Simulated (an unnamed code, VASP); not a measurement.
## Zr6AgMo2C2Se4 (Zr/1 monolayer of Ag/MoSe2/ZrC): VASP beside the unnamed code

Wanted: the spread between two codes on one cell, functional and k mesh. The structure shown is the end of the VASP relaxation below.

Main program and level: unnamed code; plane waves, with VASP 6.6.1 beside it; single point at PBE.

### Step 1. The structure

The cell holds 15 atoms: 6 Zr, 1 Ag, 4 Se, 2 Mo and 2 C. Its edges and angles: a = 3.230 Å, b = 3.230 Å, c = 46.189 Å, α = 90.0°, β = 90.0°, γ = 120.0°. It derives from  (Zr/1 monolayer of Ag/MoSe2/ZrC). Vacuum lies along c.

### Step 2. VASP: relaxation, PBE

This run makes the geometry at which the two programs are then compared.

Lines of VASP's logs that name or quote its potential files are left out.

Contents of INCAR:

```
SYSTEM = Zr6AgMo2C2Se4
PREC = Normal
ENCUT = 400
EDIFF = 1E-05
NELM = 120
ISMEAR = -1
SIGMA = 0.1
LREAL = Auto
ALGO = Fast
GGA = PE
NBANDS = 86
ISPIN = 2
MAGMOM = 0.6 0.6 0.6 0.6 0.6 0.6 0.6 0.6 0.6 0.6 0.6 0.6 0.6 0.6 0.6
LMAXMIX = 4
LORBIT = 11
LWAVE = .FALSE.
LCHARG = .FALSE.
KPAR = 4
IBRION = 2
NSW = 60
ISIF = 2
EDIFFG = -0.03
POTIM = 0.25
MAXMIX = 40
IDIPOL = 3
LDIPOL = .TRUE.
DIPOL = 0.5 0.5 0.531
```

Contents of POSCAR:

```
Zr6AgMo2C2Se4
1.0
    3.2300000000      0.0000000000      0.0000000000
   -1.6150000000      2.7972620542      0.0000000000
    0.0000000000      0.0000000000     46.1885252053
Zr Ag Se Mo C
6 1 4 2 2
Direct
    0.3333333300      0.6666666700      0.1761264119
    0.0000000000      0.0000000000      0.2294545061
    0.3333333300      0.6666666700      0.2879476734
    0.0000000000      0.0000000000      0.3429731303
    0.0000000000      0.0000000000      0.7390994591
    0.6666666700      0.3333333300      0.7989313941
    0.3333333300      0.6666666700      0.3944758283
    0.3333333300      0.6666666700      0.4581881034
    0.3333333300      0.6666666700      0.5321165848
    0.0000000000      0.0000000000      0.6040672753
    0.0000000000      0.0000000000      0.6784979828
    0.0000000000      0.0000000000      0.4950263960
    0.6666666700      0.3333333300      0.6410330630
    0.3333333300      0.6666666700      0.7623414157
    0.0000000000      0.0000000000      0.8199458248
```

Contents of KPOINTS:

```
Automatic mesh
0
Gamma
9 9 1
0 0 0
```

PAW data sets: Zr_sv, Ag, Se, Mo and C (PBE family, release 64).

On the command line:

```sh
$ mpirun -np 4 vasp_std
```

Numbers of over 12 decimals in the logs are rounded to 6 here.

The program printed:

```text
[banner, memory and clock lines left out]
running    4 mpi-ranks, on    1 nodes
 distrk:  each k-point on    1 cores,    4 groups
 distr:  one band on    1 cores,    1 groups

 POSCAR found type information on POSCAR ZrAgSeMoC
 POSCAR found :  5 types and      15 ions
 LDA part: xc-table for (Slater+PW92), standard interpolation
 POSCAR, INCAR and KPOINTS ok, starting setup
 FFT: planning ... GRIDC
 FFT: planning ... GRID_SOFT
 FFT: planning ... GRID
 WAVECAR not read
 entering main loop
       N       E                     dE             d eps       ncg     rms          rms(c)
DAV:   1     0.989144757950E+03    0.98914E+03   -0.54457E+04  4520   0.111E+03
DAV:   2    -0.177469216213E+02   -0.10069E+04   -0.96369E+03  4756   0.339E+02
DAV:   3    -0.113491822112E+03   -0.95745E+02   -0.93140E+02  6480   0.812E+01
DAV:   4    -0.124052405474E+03   -0.10561E+02   -0.10502E+02  7128   0.225E+01
DAV:   5    -0.125293008419E+03   -0.12406E+01   -0.12402E+01  5984   0.567E+00    0.508E+01
RMM:   6    -0.149799864744E+04   -0.13727E+04   -0.18312E+02  5977   0.392E+01    0.659E+01
RMM:   7    -0.137854838995E+04    0.11945E+03   -0.37501E+02  5671   0.464E+01    0.670E+01
RMM:   8    -0.599425691190E+03    0.77912E+03   -0.15353E+02  5731   0.232E+01    0.711E+01
RMM:   9    -0.449220756053E+03    0.15020E+03   -0.96244E+01  5576   0.179E+01    0.455E+01
RMM:  10    -0.203800506206E+03    0.24542E+03   -0.77062E+01  5158   0.135E+01    0.374E+01
RMM:  11    -0.158022135566E+03    0.45778E+02   -0.32875E+01  5176   0.947E+00    0.346E+01
RMM:  12    -0.132842644129E+03    0.25179E+02   -0.11492E+01  5142   0.555E+00    0.274E+01
RMM:  13    -0.121548720088E+03    0.11294E+02   -0.10580E+01  5425   0.611E+00    0.198E+01
RMM:  14    -0.189259029669E+03   -0.67710E+02   -0.25116E+01  5670   0.762E+00    0.351E+01
[...]
RMM:  41    -0.109379632704E+03    0.61954E+00   -0.17528E-01  6204   0.743E-01    0.385E+00
RMM:  42    -0.108864769010E+03    0.51486E+00   -0.26468E-01  6160   0.832E-01    0.221E+00
RMM:  43    -0.108944264567E+03   -0.79496E-01   -0.34071E-02  5894   0.367E-01    0.223E+00
RMM:  44    -0.108925555664E+03    0.18709E-01   -0.14751E-02  5826   0.221E-01    0.209E+00
RMM:  45    -0.109047698043E+03   -0.12214E+00   -0.52897E-02  6052   0.473E-01    0.250E+00
RMM:  46    -0.108991100891E+03    0.56597E-01   -0.15572E-01  6418   0.725E-01    0.207E+00
RMM:  47    -0.108960493478E+03    0.30607E-01   -0.42850E-02  5962   0.364E-01    0.152E+00
RMM:  48    -0.108968461485E+03   -0.79680E-02   -0.33303E-02  6064   0.283E-01    0.108E+00
[...]
RMM:   4    -0.109486808035E+03   -0.19848E-04   -0.20911E-04  5150   0.375E-02    0.400E-03
WARNING in EDDRMM: call to ZHEGV failed, returncode =   6  3     57
RMM:   5    -0.109486813291E+03   -0.52567E-05   -0.49084E-05  3680   0.159E-02
  16 F= -.10948681E+03 E0= -.10932337E+03  d E =-.288421E-02  mag=     0.3244
[...]
WARNING in EDDRMM: call to ZHEGV failed, returncode =   6  3     14
[... from here on, the cycles between the ionic steps are left out ...]
  17 F= -.10948716E+03 E0= -.10932404E+03  d E =-.323086E-02  mag=     0.3297
  18 F= -.10948727E+03 E0= -.10932401E+03  d E =-.334095E-02  mag=     0.3265
  19 F= -.10948927E+03 E0= -.10932611E+03  d E =-.200083E-02  mag=     0.3294
[...]
WARNING in EDDRMM: call to ZHEGV failed, returncode =   8  4     13
WARNING in EDDRMM: call to ZHEGV failed, returncode =   8  4     17
[...]
WARNING in EDDRMM: call to ZHEGV failed, returncode =   6  3     17
[...]
WARNING in EDDRMM: call to ZHEGV failed, returncode =   6  3     17
  20 F= -.10949003E+03 E0= -.10932686E+03  d E =-.276156E-02  mag=     0.3209
  21 F= -.10949051E+03 E0= -.10932714E+03  d E =-.477515E-03  mag=     0.3256
  22 F= -.10949073E+03 E0= -.10932734E+03  d E =-.696560E-03  mag=     0.3299
 curvature:  -1.65 expect dE=-0.572E-03 dE for cont linesearch -0.815E-08
 trial: gam= 0.74293 g(F)=  0.346E-03 g(S)=  0.000E+00 ort =-0.176E-05 (trialstep = 0.174E+01)
 search vector abs. value=  0.691E-03
 bond charge predicted
       N       E                     dE             d eps       ncg     rms          rms(c)
DAV:   1    -0.109490840248E+03   -0.12045E-03   -0.18301E-01  4128   0.160E+00    0.937E-02
RMM:   2    -0.109490045328E+03    0.79492E-03   -0.30689E-03  4406   0.223E-01    0.423E-02
WARNING in EDDRMM: call to ZHEGV failed, returncode =   8  4     39
RMM:   3    -0.109490828169E+03   -0.78284E-03   -0.46321E-04  5221   0.682E-02    0.297E-02
RMM:   4    -0.109490998551E+03   -0.17038E-03   -0.13344E-04  4776   0.341E-02    0.208E-02
RMM:   5    -0.109490978707E+03    0.19844E-04   -0.48279E-05  3696   0.170E-02    0.134E-02
RMM:   6    -0.109490966810E+03    0.11897E-04   -0.12790E-05  3063   0.948E-03    0.419E-03
RMM:   7    -0.109490994825E+03   -0.28015E-04   -0.10624E-05  2661   0.783E-03    0.279E-03
RMM:   8    -0.109491019479E+03   -0.24654E-04   -0.66814E-06  2337   0.642E-03    0.203E-03
RMM:   9    -0.109491033482E+03   -0.14003E-04   -0.38769E-06  1996   0.548E-03    0.293E-03
RMM:  10    -0.109491049395E+03   -0.15913E-04   -0.42379E-06  1843   0.496E-03    0.111E-03
RMM:  11    -0.109491072309E+03   -0.22914E-04   -0.33451E-06  1646   0.459E-03    0.159E-03
WARNING in EDDRMM: call to ZHEGV failed, returncode =   6  3     50
RMM:  12    -0.109491087323E+03   -0.15014E-04   -0.37395E-06  1615   0.441E-03    0.510E-04
RMM:  13    -0.109491092493E+03   -0.51696E-05   -0.26241E-06  1433   0.417E-03
  23 F= -.10949109E+03 E0= -.10932771E+03  d E =-.364345E-03  mag=     0.3296
 trial-energy change:   -0.000364  1 .order   -0.000351   -0.000600   -0.000102
 step:   2.0992(harm=  2.0992)  dis= 0.00394  next Energy=  -109.491090 (dE=-0.362E-03)
 reached required accuracy - stopping structural energy minimisation
```

From OUTCAR (step 2):

```text
ion  position               nearest neighbor table
   1  0.333  0.667  0.176-   2 3.09   2 3.09   2 3.09
   2  0.000  0.000  0.229-   1 3.09   1 3.09   1 3.09   3 3.28   3 3.28   3 3.28
   3  0.333  0.667  0.288-   4 3.15   4 3.15   4 3.15   2 3.28   2 3.28   2 3.28
   4  0.000  0.000  0.343-   7 3.02   7 3.02   7 3.02   3 3.15   3 3.15   3 3.15
   5  0.000  0.000  0.739-  14 2.15  14 2.15  14 2.15  11 2.80   6 3.33   6 3.33   6 3.33
   6  0.667  0.333  0.799-  15 2.10  15 2.10  15 2.10  14 2.52  14 2.52  14 2.52   5 3.33   5 3.33
                             5 3.33
   7  0.333  0.667  0.394-   8 2.94   4 3.02   4 3.02   4 3.02
   8  0.333  0.667  0.458-  12 2.52  12 2.52  12 2.52   7 2.94
   9  0.333  0.667  0.532-  12 2.53  12 2.53  12 2.53
  10  0.000  0.000  0.604-  13 2.53  13 2.53  13 2.53
  11  0.000  0.000  0.678-  13 2.54  13 2.54  13 2.54   5 2.80
  12  0.000  0.000  0.495-   8 2.52   8 2.52   8 2.52   9 2.53   9 2.53   9 2.53
  13  0.667  0.333  0.641-  10 2.53  10 2.53  10 2.53  11 2.54  11 2.54  11 2.54
  14  0.333  0.667  0.762-   5 2.15   5 2.15   5 2.15   6 2.52   6 2.52   6 2.52
  15  0.000  0.000  0.820-   6 2.10   6 2.10   6 2.10

  LATTYP: Found a hexagonal cell.
 ALAT       =     3.2300000000
 C/A-ratio  =    14.2998530047

 Subroutine GETGRP returns: Found  6 space group operations
 (whereof  6 operations were pure point group operations)

The static configuration has the point symmetry C_3v.

 Found     12 irreducible k-points:

   k-points           NKPTS =     12   k-points in BZ     NKDIM =     12   number of bands    NBANDS=     86

   dimension x,y,z NGX =    16 NGY =   16 NGZ =  240
   dimension x,y,z NGXF=    32 NGYF=   32 NGZF=  480

   ENCUT  =  400.0 eV  29.40 Ry    5.42 a.u.   5.27  5.27 75.32*2*pi/ulx,y,z

   NELECT =     127.0000    total number of electrons

 k-points in reciprocal lattice and weights: Automatic mesh
   0.00000000  0.00000000  0.00000000       0.012
   0.11111111  0.00000000  0.00000000       0.074
   0.22222222  0.00000000  0.00000000       0.074
   0.33333333  0.00000000  0.00000000       0.074
   0.44444444  0.00000000  0.00000000       0.074
   0.11111111  0.11111111  0.00000000       0.074
   0.22222222  0.11111111  0.00000000       0.148
   0.33333333  0.11111111  0.00000000       0.148
   0.44444444  0.11111111  0.00000000       0.074
   0.22222222  0.22222222  0.00000000       0.074
   0.33333333  0.22222222  0.00000000       0.148
   0.33333333  0.33333333  0.00000000       0.025

 dipolmoment           0.000000      0.000000      0.114757 electrons x Angstroem

 average (electrostatic) potential at core
       1 -80.3678       2 -80.0149       3 -80.0683       4 -80.3035       5 -79.7183
       6 -78.6173       7 -75.7724       8 -56.0135       9 -55.7820      10 -55.6452
      11 -55.9887      12 -40.9603      13 -40.7767      14 -50.4855      15 -50.0683

 E-fermi :   3.4859

 spin component 1
 k-point     1 :       0.0000    0.0000    0.0000
  band No.  band energies     occupation
    ...
     57       1.9685      1.00000
     58       2.2373      1.00000
     59       2.2529      1.00000
     60       2.2531      1.00000
     61       3.3190      0.84155
     62       3.9788      0.00719
     63       4.1023      0.00210
     64       4.2510      0.00048
     65       4.2510      0.00048
     66       4.3401      0.00020
    ...

 k-point     2 :       0.1111    0.0000    0.0000
  band No.  band energies     occupation
    ...
     57       2.0693      1.00000
     58       2.1654      1.00000
     59       2.1859      1.00000
     60       2.3462      0.99999
     61       3.1183      0.97532
     62       3.6114      0.22186
     63       3.8318      0.03052
     64       3.9579      0.00884
     65       4.0509      0.00351
     66       4.3626      0.00016
    ...

 k-point     3 :       0.2222    0.0000    0.0000
  band No.  band energies     occupation
    ...
     60       2.5538      0.99991
     61       2.5875      0.99987
     62       2.9377      0.99586
     63       3.2740      0.89275
     64       3.4247      0.64852
     65       3.5728      0.29553
     66       3.6966      0.10844
     67       3.9622      0.00847
     68       4.2578      0.00044
     69       4.3415      0.00019
    ...

 k-point     4 :       0.3333    0.0000    0.0000
  band No.  band energies     occupation
    ...
     60       2.5276      0.99993
     61       2.7786      0.99915
     62       2.8324      0.99855
     63       3.0069      0.99176
     64       3.4788      0.51775
     65       3.5755      0.28991
     66       3.9539      0.00920
     67       4.0897      0.00238
     68       4.3150      0.00025
     69       4.4357      0.00008
    ...

 k-point     5 :       0.4444    0.0000    0.0000
  band No.  band energies     occupation
    ...
     59       2.1879      1.00000
     60       2.5452      0.99992
     61       2.8669      0.99795
     62       3.0369      0.98891
     63       3.0445      0.98805
     64       3.7790      0.05069
     65       3.8345      0.02972
     66       4.3280      0.00022
     67       4.3837      0.00013
     68       4.4353      0.00008
    ...

 k-point     6 :       0.1111    0.1111    0.0000
  band No.  band energies     occupation
    ...
     59       2.3275      0.99999
     60       2.5149      0.99994
     61       2.7419      0.99941
     62       3.0639      0.98552
     63       3.3951      0.71274
     64       3.5337      0.38273
     65       3.7434      0.07077
     66       3.7838      0.04841
     67       4.0401      0.00391
     68       4.1734      0.00103
    ...

  Total       11.0333880     11.0333880     -0.1447872     -0.0000000     -0.0000000      0.0000000
  in kB       42.3593905     42.3593905     -0.5558672     -0.0000000     -0.0000000      0.0000000
  external PRESSURE =      28.0543046 kB  Pullay stress =       0.0000000 kB

  energy-cutoff  :      400.00
  volume of cell :      417.32
      direct lattice vectors                 reciprocal lattice vectors
     3.230000000  0.000000000  0.000000000     0.309597523  0.178746213  0.000000000
    -1.615000000  2.797262054  0.000000000     0.000000000  0.357492427  0.000000000
     0.000000000  0.000000000 46.188525205     0.000000000  0.000000000  0.021650399

 POSITION                                       TOTAL-FORCE (eV/Angst)
 -----------------------------------------------------------------------------------
     -0.00000      1.86484      8.21817         0.000000     -0.000000      0.009239
      0.00000      0.00000     10.66637        -0.000000      0.000000      0.002379
     -0.00000      1.86484     13.32833         0.000000      0.000000     -0.007797
     -0.00000      0.00000     15.87118        -0.000000      0.000000     -0.015639
     -0.00000      0.00000     34.16715        -0.000000      0.000000      0.028470
      1.61500      0.93242     36.93181         0.000000      0.000000     -0.005550
     -0.00000      1.86484     18.22584        -0.000000      0.000000      0.003140
     -0.00000      1.86484     21.03058        -0.000000      0.000000      0.000821
     -0.00000      1.86484     24.44027        -0.000000      0.000000     -0.011152
     -0.00000      0.00000     27.91572        -0.000000      0.000000      0.011921
      3.23000      0.00000     31.35060        -0.000000      0.000000     -0.007231
      3.23000      0.00000     22.73378        -0.000000      0.000000     -0.022357
      1.61500      0.93242     29.61986        -0.000000      0.000000      0.008049
     -0.00000      1.86484     35.25891         0.000000      0.000000     -0.001699
      3.23000      0.00000     37.91249        -0.000000      0.000000      0.007405
 -----------------------------------------------------------------------------------
    total drift:                                0.000048     -0.000015     -0.026156

  FREE ENERGIE OF THE ION-ELECTRON SYSTEM (eV)
  ---------------------------------------------------
  free  energy   TOTEN  =      -109.4910924927 eV

  energy  without entropy=     -109.1643187810  energy(sigma->0) =     -109.32770564

 reached required accuracy - stopping structural energy minimisation

 vacuum level on the upper side and lower side of the slab         9.657         7.323

 total charge
# of ion       s       p       d       tot
------------------------------------------
    1        2.244   5.932   1.639   9.814
    2        2.234   5.962   1.634   9.830
    3        2.231   5.961   1.615   9.808
    4        2.221   5.960   1.597   9.778
    5        2.211   6.006   1.816  10.033
    6        2.198   6.034   1.851  10.083
    7        0.457   0.218   9.137   9.812
    8        1.472   2.338   0.071   3.881
    9        1.483   2.320   0.065   3.868
   10        1.481   2.323   0.065   3.869
   11        1.462   2.356   0.076   3.894
   12        0.390   0.533   4.408   5.332
   13        0.383   0.521   4.407   5.310
   14        0.902   1.508   0.000   2.411
   15        0.963   1.397   0.000   2.360
--------------------------------------------------
tot         22.331  49.368  28.383 100.082

 magnetization (x)
# of ion       s       p       d       tot
------------------------------------------
    1       -0.000   0.000   0.000   0.000
    2        0.000  -0.000  -0.000  -0.000
    3        0.000  -0.000   0.000   0.000
    4       -0.000   0.000   0.000   0.000
    5       -0.003  -0.019  -0.162  -0.184
    6        0.019   0.022   0.032   0.073
    7       -0.000   0.000   0.000   0.000
    8       -0.000   0.000   0.000   0.000
    9        0.000   0.000   0.000   0.000
   10       -0.000  -0.002  -0.000  -0.002
   11       -0.001   0.010  -0.007   0.002
   12        0.000  -0.000   0.001   0.001
   13       -0.002  -0.004  -0.071  -0.076
   14        0.004   0.039   0.000   0.044
   15        0.023   0.360   0.000   0.383
--------------------------------------------------
tot          0.040   0.407  -0.207   0.240

[... 6 further parts left out ...]
```

CONTCAR:

```
Zr6AgMo2C2Se4
   1.00000000000000
     3.2300000000000000    0.0000000000000000    0.0000000000000000
    -1.6150000000000000    2.7972620542000000    0.0000000000000000
     0.0000000000000000    0.0000000000000000   46.1885252053000031
  Zr              Ag              Se              Mo              C
     6     1     4     2     2
Direct
     0.3333333300000021    0.6666666699999979    0.1779265672814361
     0.0000000000000000    0.0000000000000000    0.2309311780177521
     0.3333333300000021    0.6666666699999979    0.2885636443737897
     0.0000000000000000    0.0000000000000000    0.3436172925428788
     0.0000000000000000    0.0000000000000000    0.7397323689748418
     0.6666666699999979    0.3333333300000021    0.7995884941092375
     0.3333333300000021    0.6666666699999979    0.3945966962419348
     0.3333333300000021    0.6666666699999979    0.4553204017423748
     0.3333333300000021    0.6666666699999979    0.5291416281035858
     0.0000000000000000    0.0000000000000000    0.6043865524266672
     1.0000000000000000    0.0000000000000000    0.6787529822472744
     1.0000000000000000    0.0000000000000000    0.4921954886618162
     0.6666666699999979    0.3333333300000021    0.6412817881837618
     0.3333333300000021    0.6666666699999979    0.7633695039502049
     1.0000000000000000    0.0000000000000000    0.8208204621424470
```

The magnetic state follows from one typed start and may not be the lowest. LASPH is off, so gradient terms of the non-spherical density inside the spheres are left out; for open d or f shells this can shift gaps and moments. The data set Mo keeps the semicore shell frozen, which is cheaper and a little less accurate. The run keeps the 6 symmetry operations of its start, so it cannot find a distortion of lower symmetry.

(Part 1 of 2 ends here.)

[Lines on the potential files, build, host, timing and source positions are cut from VASP's logs without a mark.]

[Logs are printed without paths, hosts, clocks, repeated set-up lines and the standing remarks that a program may print on its own settings, such as how far it seeks lower states.]

[Hosts, paths, dates, database ids (printed as entryN), source tags and the programs' standing remarks are cut or masked in the printed files.]
